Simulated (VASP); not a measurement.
Computed with LDA (Ceperley-Alder, Perdew-Zunger), VASP's LDA PAW potentials (set 64) (plane waves; VASP).

VASP ran on this input.

File POSCAR:
```
Rb
1.0
 -1.8567563168   1.8567563168   1.8567563168
  1.8567563168  -1.8567563168   1.8567563168
  1.8567563168   1.8567563168  -1.8567563168
Rb
1
Cart
  0.0000000000   0.0000000000   0.0000000000
```

File KPOINTS:
```
Automatic mesh
0
Gamma
14 14 14
0 0 0
```

INCAR:
```
LASPH=T   # aspherical one-centre terms
EDIFF=1E-6   # SCF stop (eV)
ALGO=Normal
SYSTEM=Rb
LREAL=F
PREC=Accurate
NSW=40   # most ionic steps
SIGMA=0.1
LWAVE=F
ISIF=3   # ions, shape and volume
ENCUT=500   # plane-wave cut-off (eV)
LCHARG=F
LMAXMIX=4   # l cut-off of mixed one-centre charges
ISMEAR=1   # Methfessel-Paxton
NELM=100
EDIFFG=-0.02   # ionic stop
PSTRESS=300   # kbar
IBRION=2   # conjugate gradients
```

POTCAR, in this order: Rb_sv (LDA.64 set). Program: vasp_std.

The resulting files:

File OUTCAR:
```
 ion  position               nearest neighbor table
   1  0.000  0.000  0.000-
  LATTYP: Found a body centered cubic cell.
 ALAT       =     3.7135126336
 Subroutine PRICEL returns:
 Original cell was already a primitive cell.
 Subroutine GETGRP returns: Found 48 space group operations
The static configuration has the point symmetry O_h .
The dynamic configuration has the point symmetry O_h .
 Subroutine INISYM returns: Found 48 space group operations
 Subroutine IBZKPT returns following result:
 Found    104 irreducible k-points:

 Following reciprocal coordinates:
            Coordinates               Weight
  0.000000  0.000000  0.000000      1.000000
  0.071429  0.000000  0.000000     12.000000
  0.142857  0.000000  0.000000     12.000000
  0.214286  0.000000  0.000000     12.000000
  0.285714  0.000000  0.000000     12.000000
  0.357143  0.000000  0.000000     12.000000
  0.428571  0.000000  0.000000     12.000000
  0.500000  0.000000  0.000000      6.000000
  0.071429  0.071429  0.000000     24.000000
  0.142857  0.071429 -0.000000     48.000000
  0.214286  0.071429 -0.000000     48.000000
  0.285714  0.071429  0.000000     48.000000
  0.357143  0.071429  0.000000     48.000000
  0.428571  0.071429 -0.000000     48.000000
  0.142857  0.142857  0.000000     24.000000
  0.214286  0.142857  0.000000     48.000000
  0.285714  0.142857  0.000000     48.000000
  0.357143  0.142857  0.000000     48.000000
  0.428571  0.142857  0.000000     24.000000
  0.214286  0.214286  0.000000     24.000000
  0.285714  0.214286  0.000000     48.000000
  0.357143  0.214286 -0.000000     48.000000
  0.285714  0.285714  0.000000     24.000000
  0.357143  0.285714  0.000000     24.000000
  0.071429  0.071429  0.071429      8.000000
  0.142857  0.071429  0.071429     24.000000
  0.214286  0.071429  0.071429     24.000000
  0.285714  0.071429  0.071429     24.000000
  0.357143  0.071429  0.071429     24.000000
  0.428571  0.071429  0.071429     12.000000
 -0.071429  0.071429  0.071429      6.000000
  0.142857  0.142857  0.071429     24.000000
  0.214286  0.142857  0.071429     48.000000
  0.285714  0.142857  0.071429     48.000000
  0.357143  0.142857  0.071429     48.000000
 -0.142857  0.142857  0.071429     24.000000
  0.214286  0.214286  0.071429     24.000000
  0.285714  0.214286  0.071429     48.000000
  0.357143  0.214286  0.071429     24.000000
 -0.214286  0.214286  0.071429     24.000000
   k-points           NKPTS =    104   k-points in BZ     NKDIM =    104   number of bands    NBANDS=      8
   number of dos      NEDOS =    301   number of ions     NIONS =      1
   total plane-waves  NPLWV =  13824
   dimension x,y,z NGX =    24 NGY =   24 NGZ =   24
   dimension x,y,z NGXF=    48 NGYF=   48 NGZF=   48
   ions per type =               1
   PREC   = accura    normal or accurate (medium, high low for compatibility)
   ISTART =      0    job   : 0-new  1-cont  2-samecut
   ICHARG =      2    charge: 1-file 2-atom 10-const
   ISPIN  =      1    spin polarized calculation?
   LNONCOLLINEAR =      F non collinear calculations
   LSORBIT =      F    spin-orbit coupling
   INIWAV =      1    electr: 0-lowe 1-rand  2-diag
   ENCUT  =  500.0 eV  36.75 Ry    6.06 a.u.   5.86  5.86  5.86*2*pi/ulx,y,z
   NELM   =    100;   NELMIN=  2; NELMDL= -5     # of ELM steps
   EDIFF  = 0.1E-05   stopping-criterion for ELM
   LREAL  =      F    real-space projection
   NLSPLINE    = F    spline interpolate recip. space projectors
   LMAXMIX     =    4 max onsite mixed and CHGCAR
   VOSKOWN=      0    Vosko Wilk Nusair interpolation
...
```

OSZICAR:
```
       N       E                     dE             d eps       ncg     rms          rms(c)
DAV:   1     0.289525178995E+02    0.28953E+02   -0.46380E+03  1680   0.971E+02
DAV:   2     0.107170831620E+01   -0.27881E+02   -0.27561E+02  2144   0.141E+02
DAV:   3     0.546860354690E+00   -0.52485E+00   -0.50844E+00  2216   0.214E+01
DAV:   4     0.536864955163E+00   -0.99954E-02   -0.99912E-02  2424   0.179E+00
DAV:   5     0.536802787650E+00   -0.62168E-04   -0.62132E-04  2264   0.101E-01    0.430E+00
DAV:   6     0.580133411366E+00    0.43331E-01   -0.75546E-02  1736   0.188E+00    0.260E+00
DAV:   7     0.586231054549E+00    0.60976E-02   -0.66677E-02  2456   0.172E+00    0.665E-01
DAV:   8     0.586041758504E+00   -0.18930E-03   -0.44072E-03  1856   0.650E-01    0.673E-02
DAV:   9     0.586104838461E+00    0.63080E-04   -0.25201E-04  2040   0.143E-01    0.345E-02
DAV:  10     0.586106440577E+00    0.16021E-05   -0.13099E-05  2536   0.326E-02    0.345E-03
DAV:  11     0.586106559896E+00    0.11932E-06   -0.41705E-07  1192   0.540E-03
   1 F= 0.53805190E+01 E0= 0.53811508E+01  d E =0.538052E+01
       N       E                     dE             d eps       ncg     rms          rms(c)
DAV:   1    -0.217550932628E+01   -0.27616E+01   -0.81572E+01  1920   0.723E+01    0.101E+01
DAV:   2     0.874302712718E+00    0.30498E+01   -0.50660E+00  1776   0.179E+01    0.413E+00
DAV:   3     0.146794027218E+01    0.59364E+00   -0.33497E+00  2424   0.122E+01    0.513E-01
DAV:   4     0.145237485776E+01   -0.15565E-01   -0.26072E-02  1968   0.163E+00    0.228E-01
DAV:   5     0.144110846926E+01   -0.11266E-01   -0.98775E-03  1968   0.796E-01    0.220E-01
DAV:   6     0.143856112679E+01   -0.25473E-02   -0.18739E-03  2464   0.419E-01    0.168E-01
DAV:   7     0.143826063284E+01   -0.30049E-03   -0.57098E-04  1968   0.323E-01    0.499E-02
DAV:   8     0.143826320313E+01    0.25703E-05   -0.32041E-05  1936   0.682E-02    0.703E-03
DAV:   9     0.143826221452E+01   -0.98861E-06   -0.13062E-06  1528   0.159E-02
   2 F= 0.52127366E+01 E0= 0.52132133E+01  d E =-.167782E+00
       N       E                     dE             d eps       ncg     rms          rms(c)
DAV:   1     0.123559822840E+01   -0.20266E+00   -0.14315E+00  1848   0.926E+00    0.135E+00
DAV:   2     0.128837175505E+01    0.52774E-01   -0.11523E-01  1880   0.292E+00    0.622E-01
DAV:   3     0.130114400315E+01    0.12772E-01   -0.67661E-02  2368   0.174E+00    0.101E-01
DAV:   4     0.130097814372E+01   -0.16586E-03   -0.62983E-04  1680   0.254E-01    0.701E-02
DAV:   5     0.130092916635E+01   -0.48977E-04   -0.13016E-05  2624   0.365E-02    0.652E-02
DAV:   6     0.130062292416E+01   -0.30624E-03   -0.46001E-04  2304   0.208E-01    0.269E-02
DAV:   7     0.130063556721E+01    0.12643E-04   -0.15462E-05  2472   0.454E-02    0.830E-03
DAV:   8     0.130062515600E+01   -0.10411E-04   -0.13463E-05  2424   0.375E-02    0.471E-03
DAV:   9     0.130062518054E+01    0.24548E-07   -0.53016E-08   840   0.208E-03
   3 F= 0.52049097E+01 E0= 0.52051758E+01  d E =-.175609E+00
       N       E                     dE             d eps       ncg     rms          rms(c)
DAV:   1     0.127830458989E+01   -0.22321E-01   -0.35766E-02  1856   0.146E+00    0.211E-01
DAV:   2     0.127957588759E+01    0.12713E-02   -0.27696E-03  1824   0.455E-01    0.950E-02
DAV:   3     0.127986521540E+01    0.28933E-03   -0.15805E-03  2392   0.265E-01    0.165E-02
DAV:   4     0.127986022499E+01   -0.49904E-05   -0.12509E-05  1728   0.368E-02    0.132E-02
DAV:   5     0.127985397311E+01   -0.62519E-05   -0.24050E-06  2160   0.157E-02    0.972E-03
DAV:   6     0.127985081898E+01   -0.31541E-05   -0.12133E-05  2352   0.355E-02    0.266E-03
DAV:   7     0.127985000322E+01   -0.81576E-06   -0.10495E-06  1448   0.966E-03
   4 F= 0.52048569E+01 E0= 0.52051401E+01  d E =-.175662E+00
       N       E                     dE             d eps       ncg     rms          rms(c)
DAV:   1     0.128000208289E+01    0.15126E-03   -0.21062E-06   848   0.123E-02    0.145E-03
DAV:   2     0.128000213993E+01    0.57046E-07   -0.14979E-07   832   0.328E-03
   5 F= 0.52048560E+01 E0= 0.52051392E+01  d E =-.880226E-06
       N       E                     dE             d eps       ncg     rms          rms(c)
DAV:   1     0.128045803771E+01    0.45595E-03   -0.15008E-05  1840   0.302E-02    0.457E-03
DAV:   2     0.128045864693E+01    0.60921E-06   -0.12079E-06   856   0.964E-03
   6 F= 0.52048535E+01 E0= 0.52051366E+01  d E =-.340019E-05
       N       E                     dE             d eps       ncg     rms          rms(c)
DAV:   1     0.128046134987E+01    0.33122E-05   -0.70469E-07   840   0.631E-03    0.159E-04
DAV:   2     0.128046133669E+01   -0.13177E-07   -0.94529E-08   832   0.222E-03
   7 F= 0.52048536E+01 E0= 0.52051366E+01  d E =0.109559E-06
```

**OUTCAR**
```
------------------------ aborting loop because EDIFF is reached ----------------------------------------
  FORCE on cell =-STRESS in cart. coord.  units (eV):
  Direction    XX          YY          ZZ          XY          YZ          ZX
  --------------------------------------------------------------------------------------
  Total        3.9045032      3.9045032      3.9045032      0.0000000     -0.0000000      0.0000000
  in kB      298.4795841    298.4795841    298.4795841      0.0000000     -0.0000000      0.0000000
  external PRESSURE =      -1.5204159 kB  Pullay stress =     300.0000000 kB
  volume of cell :       20.96
      direct lattice vectors                 reciprocal lattice vectors
    -1.736869739  1.736869739  1.736869739     0.000000000  0.287874208  0.287874208
     1.736869739 -1.736869739  1.736869739     0.287874208  0.000000000  0.287874208
     1.736869739  1.736869739 -1.736869739     0.287874208  0.287874208  0.000000000
 POSITION                                       TOTAL-FORCE (eV/Angst)
 -----------------------------------------------------------------------------------
      0.00000      0.00000     -0.00000        -0.000000      0.000000     -0.000000
 -----------------------------------------------------------------------------------
    total drift:                                0.000000      0.000000      0.000000
  FREE ENERGIE OF THE ION-ELECTRON SYSTEM (eV)
  ---------------------------------------------------
  free  energy   TOTEN  =         1.2804613367 eV

  energy  without entropy=        1.2813104961  energy(sigma->0) =        1.28074439
  enthalpy is  TOTEN    =         5.2048535866 eV   P V=        3.9243922499

 reached required accuracy - stopping structural energy minimisation
```
(Selected blocks of OUTCAR.)

CONTCAR:
```
Rb
   1.00000000000000
    -1.7368697387308170    1.7368697387308170    1.7368697387308170
     1.7368697387308170   -1.7368697387308170    1.7368697387308170
     1.7368697387308170    1.7368697387308170   -1.7368697387308170
  Rb
     1
Direct
     0.0000000000000000    0.0000000000000000    0.0000000000000000
```

Energy and stress use the plane-wave basis of the starting cell.

The compound is Rb in the bcc structure. This run relaxes it under an external pressure of 30 GPa. Real Rb leaves bcc for other structures well below this pressure, so the compressed cell is hypothetical. Symmetry was kept, so distortions that lower it aren't found.
